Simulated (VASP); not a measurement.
These are PBE GGA, VASP's PBE PAW potentials (set 64) (plane waves; VASP) values and carry that method's errors.

VASP ran on this input.

**POSCAR**
```
CuGaSe2
1
   -2.6544804846     2.6544804846     5.2570457137
    2.6544804846    -2.6544804846     5.2570457137
    2.6544804846     2.6544804846    -5.2570457137
Ga Cu Se
2 2 4
Direct
  0.5000000000   0.5000000000   0.0000000000
  0.2500000000   0.7500000000   0.5000000000
  0.0000000000   0.0000000000   0.0000000000
  0.7500000000   0.2500000000   0.5000000000
  0.8750000000   0.8836724007   0.5086724007
  0.1163275993   0.6250000000   0.9913275993
  0.3750000000   0.3663275993   0.4913275993
  0.6336724007   0.1250000000   0.0086724007
```

KPOINTS:
```
Automatic mesh
0
Gamma
6 6 6
0 0 0
```

**INCAR**
```
! general
SYSTEM  = CuGaSe2
PREC    = Accurate
ENCUT   = 500
LREAL   = .FALSE.
LASPH   = .TRUE.

! electronic loop
EDIFF   = 1E-6
NELM    = 100
ALGO    = Normal
LMAXMIX = 4

! smearing
ISMEAR  = 0
SIGMA   = 0.05

! functional
GGA     = PE

! ions
IBRION  = 2
NSW     = 40
ISIF    = 3
EDIFFG  = -0.02
PSTRESS = 300

! output
LWAVE   = .FALSE.
LCHARG  = .FALSE.
```

POTCAR, in this order: Ga_d Cu Se (PBE.64 set). Program: vasp_std.

Energy and stress use the plane-wave basis of the starting cell.

Problem. Estimate the energy per atom (σ→0), volume per atom, band gap (on the k-mesh).

Solution. 
```
Quantity                           Value
------------------------  --------------
energy per atom (σ→0)     -3.507 eV/atom
band gap (on the k-mesh)         1.27 eV
volume per atom            17.42 Å³/atom
```

**OSZICAR**
```
...
       N       E                     dE             d eps       ncg     rms          rms(c)
DAV:   1    -0.280568422312E+02    0.11515E-01   -0.13061E-02  3605   0.998E-01    0.121E-01
DAV:   2    -0.280567828807E+02    0.59351E-04   -0.26949E-03  3600   0.104E+00    0.564E-02
DAV:   3    -0.280567099914E+02    0.72889E-04   -0.66056E-04  3690   0.568E-01    0.319E-02
DAV:   4    -0.280566980722E+02    0.11919E-04   -0.63502E-05  3682   0.594E-02    0.158E-02
DAV:   5    -0.280566958668E+02    0.22054E-05   -0.11475E-05  3510   0.673E-02    0.397E-03
DAV:   6    -0.280566959193E+02   -0.52405E-07   -0.18301E-06  1600   0.198E-02
   8 F= -.19555607E+01 E0= -.19555607E+01  d E =-.134227E-03
```

The compound is CuGaSe2 in the chalcopyrite structure. This run relaxes it under an external pressure of 30 GPa, where the real compound has already changed to a denser structure, so these values are for compressed chalcopyrite, not for the stable phase. F and E0 in the last OSZICAR line include the pressure–volume term; the energy per atom in the table doesn't. Symmetry was kept, so distortions that lower it aren't found.
